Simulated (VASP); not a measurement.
Set up this calculation in VASP 6.6.1, as the native input.

- Task: relaxation of cell and atoms
- Functional: PBE
- Potentials or basis: VASP PAW PBE potentials, release 64 (Ga_d, P, N)
- Cutoff: 520 eV
- k mesh: 5 × 5 × 1
- Occupations: gaussian, width 0.15 eV
- Spin: no spin polarisation
- Further INCAR settings: PREC = Normal; ALGO = Fast; EDIFF = 0.0001; IBRION = 2; EDIFFG = -0.08; NSW = 24; ISIF = 3

The structure of Ga2PN lies in POSCAR:

```
Ga2PN
1.0
    3.2023056000      0.0000000000      0.0000000000
   -1.6011528000      2.7732780000      0.0000000000
    0.0000000000      0.0000000000     13.3035136400
Ga P N
4 2 2
Direct
    0.3333333300      0.6666666700      0.5800449800
    0.6666666700      0.3333333300      0.4199550200
    0.6666666700      0.3333333300      0.0800449800
    0.3333333300      0.6666666700      0.9199550200
    0.3333333300      0.6666666700      0.2500000000
    0.6666666700      0.3333333300      0.7500000000
    0.0000000000      0.0000000000      0.5000000000
    0.0000000000      0.0000000000      0.0000000000
```

The cell was built by a generator and needn't be a form met in nature.

One way to write it, as run:

INCAR

```
SYSTEM = Ga2PN
PREC = Normal
ENCUT = 520
EDIFF = 1E-4
ISMEAR = 0
SIGMA = 0.15
LREAL = .False.
LASPH = .True.
NELM = 60
ALGO = Fast
ISIF = 3
LWAVE = .False.
LCHARG = .False.
GGA = PE
IBRION = 2
NSW = 24
EDIFFG = -0.08
KPAR = 2
```

KPOINTS

```
regular mesh
0
Gamma
  5 5 1
  0 0 0
```

Potentials or basis: VASP PAW PBE potentials, release 64 (Ga_d, P, N).

The run is started by

```console
$ cat potpaw_PBE.64/Ga_d/POTCAR potpaw_PBE.64/P/POTCAR potpaw_PBE.64/N/POTCAR > POTCAR
$ mpirun -np 2 vasp_std > vasp.out
```

Results of the run:

- Relaxed volume: 13.28 Å³/atom
- Relaxed cell: a = 3.215 Å, b = 3.215 Å, c = 11.865 Å, α = 90.00°, β = 90.00°, γ = 120.00°
- Space group after relaxing (to 0.05 Å): P6_3/mmc (No. 194)
- Energy gained by relaxing: 246.9 meV/atom
- Ionic steps: 13
- Pressure after relaxing: 0.4 GPa
- Largest force after relaxing: 0.022 eV/Å
- Band gap on the k mesh: none (metal or under the smearing width)

Caveat: the k mesh is coarse (spacing up to 0.47 Å⁻¹), so the values aren't converged; the relaxation stopped at a loose force limit of 0.08 eV/Å, so its end isn't a converged minimum.

It took 75 s on 2 MPI ranks on Intel(R) Xeon(R) Platinum 8375C CPU @ 2.90GHz (Ice Lake), on a shared host, peak memory 0.17 GiB a rank.
